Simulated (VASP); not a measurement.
# LaN (F-43m) in VASP: further runs

Runs on LaN. Level: r2SCAN. Tasks: single point.

Program: VASP 6.6.1. These are calculated values, not measurements. Logs are shortened: lines on timing, memory, paths and dates and some standing lists are left out, and cuts for length are marked.

## Step 1: The cell of the first run

The structure is cubic, space group F-43m (No. 216). Conventional cell: a = 5.660 Å, b = 5.660 Å, c = 5.660 Å, α = 90.00°, β = 90.00°, γ = 90.00°. La (site symmetry -43m) has 4 N at 2.45 Å within 3.2 Å. Within 3.2 Å of N (site symmetry -43m) lie 4 La at 2.45 Å.

## Step 2: Single point, r2SCAN (22.67 Å³/atom)

POSCAR

```
LaN
1.0
    0.0000000000      2.8301326429      2.8301326429
    2.8301326429      0.0000000000      2.8301326429
    2.8301326429      2.8301326429      0.0000000000
La N
1 1
Direct
    0.0000000000      0.0000000000      0.0000000000
    0.2500000000      0.2500000000      0.2500000000
```

INCAR.step1

```
SYSTEM = LaN
PREC = Accurate
ENCUT = 660
ISMEAR = 0
SIGMA = 0.01
LREAL = .False.
LASPH = .True.
NELM = 200
NBANDS = 15
GGA = PE
ALGO = Normal
EDIFF = 1E-5
LWAVE = .True.
LCHARG = .False.
GGA_COMPAT = .False.
LMAXMIX = 6
```

INCAR.step2

```
SYSTEM = LaN
PREC = Accurate
ENCUT = 660
EDIFF = 1E-6
ISMEAR = 0
SIGMA = 0.01
LREAL = .False.
LASPH = .True.
NELM = 200
ALGO = Normal
ISIF = 2
LWAVE = .False.
LCHARG = .True.
METAGGA = R2SCAN
LMIXTAU = .True.
LELF = .True.
LVHAR = .True.
NBANDS = 15
ISTART = 1
GGA_COMPAT = .False.
LMAXMIX = 6
```

KPOINTS

```
regular mesh
0
Gamma
  6 6 6
  0 0 0
```

Potentials or basis: VASP PAW PBE potentials, release 64 (La, N).

Launch:

```console
$ cat potpaw_PBE.64/La/POTCAR potpaw_PBE.64/N/POTCAR > POTCAR
$ cp INCAR.step1 INCAR
$ mpirun -np 1 vasp_std > vasp.out
$ cp INCAR.step2 INCAR
$ mpirun -np 1 vasp_std > vasp.out
```

OUTCAR:

```text
SYSTEM = LaN
   PREC = Accurate
   ENCUT = 660
   EDIFF = 1E-6
   ISMEAR = 0
   LREAL = .False.
   LASPH = .True.
   NELM = 200
   ISIF = 2
   METAGGA = R2SCAN
   ISTART = 1

 ion  position               nearest neighbor table
   1  0.000  0.000  0.000-   2 2.45   2 2.45   2 2.45   2 2.45
   2  0.250  0.250  0.250-   1 2.45   1 2.45   1 2.45   1 2.45

  LATTYP: Found a face centered cubic cell.
 ALAT       =     5.6602652858

  Lattice vectors:

 A1 = (   0.0000000000,   2.8301326429,   2.8301326429)
 A2 = (   2.8301326429,   0.0000000000,   2.8301326429)
 A3 = (   2.8301326429,   2.8301326429,   0.0000000000)

Analysis of symmetry for initial positions (statically):
=====================================================================
 Subroutine PRICEL returns:
 Original cell was already a primitive cell.

 Routine SETGRP: Setting up the symmetry group for a
 face centered cubic supercell.

 Subroutine GETGRP returns: Found 24 space group operations
 (whereof 24 operations were pure point group operations)
 out of a pool of 48 trial point group operations.

The static configuration has the point symmetry T_d .

Analysis of symmetry for dynamics (positions and initial velocities):
=====================================================================
 Subroutine PRICEL returns:
 Original cell was already a primitive cell.

 Routine SETGRP: Setting up the symmetry group for a
 face centered cubic supercell.

 Subroutine GETGRP returns: Found 24 space group operations
 (whereof 24 operations were pure point group operations)
 out of a pool of 48 trial point group operations.

The dynamic configuration has the point symmetry T_d .

 Subroutine INISYM returns: Found 24 space group operations
 (whereof 24 operations are pure point group operations),
 and found     1 'primitive' translations

----------------------------------------------------------------------------------------

                                     Primitive cell

  volume of cell :      45.3367

  direct lattice vectors                    reciprocal lattice vectors
     0.000000000  2.830132643  2.830132643    -0.176670165  0.176670165  0.176670165
     2.830132643  0.000000000  2.830132643     0.176670165 -0.176670165  0.176670165
     2.830132643  2.830132643  0.000000000     0.176670165  0.176670165 -0.176670165

  length of vectors
     4.002411967  4.002411967  4.002411967     0.306001701  0.306001701  0.306001701

  position of ions in fractional coordinates (direct lattice)
     0.000000000  0.000000000  0.000000000
[... 79 lines left out ...]
   PSTRESS=    0.0 pullay stress
   NELECT =      16.0000    total number of electrons
   NUPDOWN=      -1.0000    fix difference up-down
   EMIN   =  10.00;   EMAX   =-10.00  energy-range for DOS
   EFERMI =   0.00;   METHOD = LEGACY
   ISMEAR =     0;   SIGMA  =   0.01  broadening in eV -4-tet -1-fermi 0-gaus
   EFERMI_NEDOS =   21; number of points for ismear=-14 and -15
   IALGO  =     38    algorithm
   IMIX   =      4    mixing-type and parameters
     AMIX     =   0.40;   BMIX     =  1.00
     AMIX_MAG =   1.60;   BMIX_MAG =  1.00
  volume/ion in A,a.u.               =      22.67       152.97
  Fermi-wavevector in a.u.,A,eV,Ry     =   1.156906  2.186235 18.210463  1.338431
  Thomas-Fermi vector in A             =   2.293522
   LORBIT       =      0    0 simple, 1 ext, 2 COOP (PROOUT), +10 PAW based schemes
   METAGGA = R2SCAN    functional components
   LHFCALC =     F    Hartree Fock is set to
   AEXX    =    0.0000 exact exchange contribution
   IVDW    =     0    specifies the selected vdW correction
   LEPSILON=     F    determine dielectric tensor
   LRPA    =     F    only Hartree local field effects (RPA)
 non-spin polarized calculation
 Gauss-broadening in eV      SIGMA  =   0.01
  energy-cutoff  :      660.00
  volume of cell :       45.34
 maximum number of plane-waves:      1807
 NGX is ok and might be reduce to    36
   NGX = 17   NGY = 17   NGZ = 17

 number of electron      15.9999999 magnetization

 Free energy of the ion-electron system (eV)
  ---------------------------------------------------
  ext. energy  EPLUGINS =         0.00000000
  ---------------------------------------------------
  free energy    TOTEN  =       -41.84462892 eV

  energy without entropy =      -41.84462892  energy(sigma->0) =      -41.84462892

 E-fermi :   5.7385     XC(G=0): -10.0014

 val. band max:        5.6804080919   @ k =   0.5000   0.5000   0.0000
 cond. band min:       7.1858379082   @ k =   0.0000   0.0000   0.0000
 fundamental gap:      1.5054298163
 Fermi energy:         5.7385296184

 k-point     1 :       0.0000    0.0000    0.0000
  band No.  band energies     occupation
      1     -26.2623      2.00000
      2      -9.1944      2.00000
      3      -9.1944      2.00000
      4      -9.1944      2.00000
      5      -6.6308      2.00000
      6       3.7721      2.00000
      7       3.7721      2.00000
      8       3.7721      2.00000
      9       7.1858      0.00000
     10       9.9417      0.00000
     11       9.9417      0.00000
     12       9.9417      0.00000
     13      10.5608      0.00000
     14      10.5608      0.00000
[... 257 lines left out ...]
      2     -10.9348      2.00000
      3      -9.7786      2.00000
      4      -9.6204      2.00000
      5      -4.9637      2.00000
      6       3.8532      2.00000
      7       5.0964      2.00000
      8       5.5431      2.00000
      9       8.2095      0.00000
     10       9.3955      0.00000
     11      10.0468      0.00000
     12      10.1713      0.00000
     13      10.3497      0.00000
     14      10.4861      0.00000
     15      10.6145      0.00000

------------------------ aborting loop because EDIFF is reached ----------------------------------------

  FORCE on cell =-STRESS in cart. coord.  units (eV):
  Direction    XX          YY          ZZ          XY          YZ          ZX
  --------------------------------------------------------------------------------------
  -------------------------------------------------------------------------------------
  Total       -0.7856920     -0.7856920     -0.7856920      0.0000000      0.0000000     -0.0000000
  in kB      -27.7659493    -27.7659493    -27.7659493      0.0000000      0.0000000     -0.0000000
  external PRESSURE =     -27.7659493 kB  Pullay stress =       0.0000000 kB

 VOLUME and BASIS-vectors are now :
 -----------------------------------------------------------------------------
  energy-cutoff  :      660.00
  volume of cell :       45.34
      direct lattice vectors                 reciprocal lattice vectors
     0.000000000  2.830132643  2.830132643    -0.176670165  0.176670165  0.176670165
     2.830132643  0.000000000  2.830132643     0.176670165 -0.176670165  0.176670165
     2.830132643  2.830132643  0.000000000     0.176670165  0.176670165 -0.176670165

 POSITION                                       TOTAL-FORCE (eV/Angst)
 -----------------------------------------------------------------------------------
      0.00000      0.00000      0.00000        -0.000000     -0.000000     -0.000000
      1.41507      1.41507      1.41507         0.000000      0.000000      0.000000
 -----------------------------------------------------------------------------------
    total drift:                                0.000000      0.000000      0.000000

  FREE ENERGIE OF THE ION-ELECTRON SYSTEM (eV)
  ---------------------------------------------------
  free  energy   TOTEN  =       -41.8446289216 eV

  energy  without entropy=      -41.8446289216  energy(sigma->0) =      -41.84462892
```

OUTCAR.step1:

```text
SYSTEM = LaN
   PREC = Accurate
   ENCUT = 660
   ISMEAR = 0
   LREAL = .False.
   LASPH = .True.
[... 499 lines left out ...]
      0.00000      0.00000      0.00000        -0.000000     -0.000000     -0.000000
      1.41507      1.41507      1.41507         0.000000      0.000000      0.000000
 -----------------------------------------------------------------------------------
    total drift:                                0.000000      0.000000      0.000000

  FREE ENERGIE OF THE ION-ELECTRON SYSTEM (eV)
  ---------------------------------------------------
  free  energy   TOTEN  =       -15.7553767923 eV

  energy  without entropy=      -15.7553767923  energy(sigma->0) =      -15.75537679
```

It took 2.2 min on 1 thread of Intel Xeon 8481C, shared host; peak memory 0.24 GiB.

What came out:

```yaml
Free_energy: -41.8446 eV
Pressure: -2.8 GPa
Band_gap_on_the_k_mesh: 1.51 eV (least direct gap 2.46 eV)
```

Caveat: the structure was generated, so it needn't be the stable form of LaN; the PAW data sets were made with another functional, which shifts forces and pressure a little; spin-orbit coupling is left out, which moves the levels of the heavy elements.

## Step 3: Single point, r2SCAN (20.69 Å³/atom)

This run uses another cell than the first one, of 20.69 Å³/atom.

POSCAR

```
LaN
1.0
    0.0000000000      2.7451768859      2.7451768859
    2.7451768859      0.0000000000      2.7451768859
    2.7451768859      2.7451768859      0.0000000000
La N
1 1
Direct
    0.0000000000      0.0000000000      0.0000000000
    0.2500000000      0.2500000000      0.2500000000
```

INCAR.step1

```
SYSTEM = LaN
PREC = Accurate ; ENCUT = 660
ISMEAR = 0 ; SIGMA = 0.01
LREAL = .FALSE. ; LASPH = .TRUE.
NELM = 200 ; NBANDS = 15
GGA = PE ; ALGO = Normal
EDIFF = 1E-5 ; LWAVE = .TRUE.
LCHARG = .FALSE. ; GGA_COMPAT = .FALSE.
LMAXMIX = 6
```

INCAR.step2

```
SYSTEM = LaN
PREC = Accurate ; ENCUT = 660
EDIFF = 1E-6 ; ISMEAR = 0
SIGMA = 0.01 ; LREAL = .FALSE.
LASPH = .TRUE. ; NELM = 200
ALGO = Normal ; ISIF = 2
LWAVE = .FALSE. ; LCHARG = .FALSE.
METAGGA = R2SCAN ; LMIXTAU = .TRUE.
NBANDS = 15 ; ISTART = 1
GGA_COMPAT = .FALSE. ; LMAXMIX = 6
```

KPOINTS

```
regular mesh
0
G
  6 6 6
  0 0 0
```

Potentials or basis: VASP PAW PBE potentials, release 64 (La, N).

Launch:

```console
$ cat potpaw_PBE.64/La/POTCAR potpaw_PBE.64/N/POTCAR > POTCAR
$ cp INCAR.step1 INCAR
$ mpirun -np 1 vasp_std > vasp.out
$ cp INCAR.step2 INCAR
$ mpirun -np 1 vasp_std > vasp.out
```

Run time: 83 s. Hardware: 1 thread of Intel Xeon 8481C, shared host; peak memory 0.24 GiB.

The run converged. Its results:

```yaml
Free_energy: -41.8101 eV
Pressure: 6.0 GPa
Band_gap_on_the_k_mesh: 1.57 eV (least direct gap 2.62 eV)
```

Levels at points of the mesh, in eV from the valence-band top:
```tsv
k point	band 4	band 5	band 6	band 7	band 8	band 9	band 10	band 11	band 12	band 13
(0.00, 0.00, 0.00)	-14.59	-12.49	-2.27	-2.27	-2.27	1.57	4.49	4.49	4.49	5.26
(0.50, 0.00, 0.00)	-14.81	-11.05	-1.60	-1.60	-0.52	2.94	4.33	4.38	4.38	5.09
(0.50, 0.50, 0.00)	-15.16	-10.57	-2.80	0.00	0.00	2.62	3.83	4.69	4.91	4.91
```

Caveat: the cell stands under pressure; the structure was generated, so it needn't be the stable form of LaN; the PAW data sets were made with another functional, which shifts forces and pressure a little; spin-orbit coupling is left out, which moves the levels of the heavy elements. A k mesh can miss the band edges.
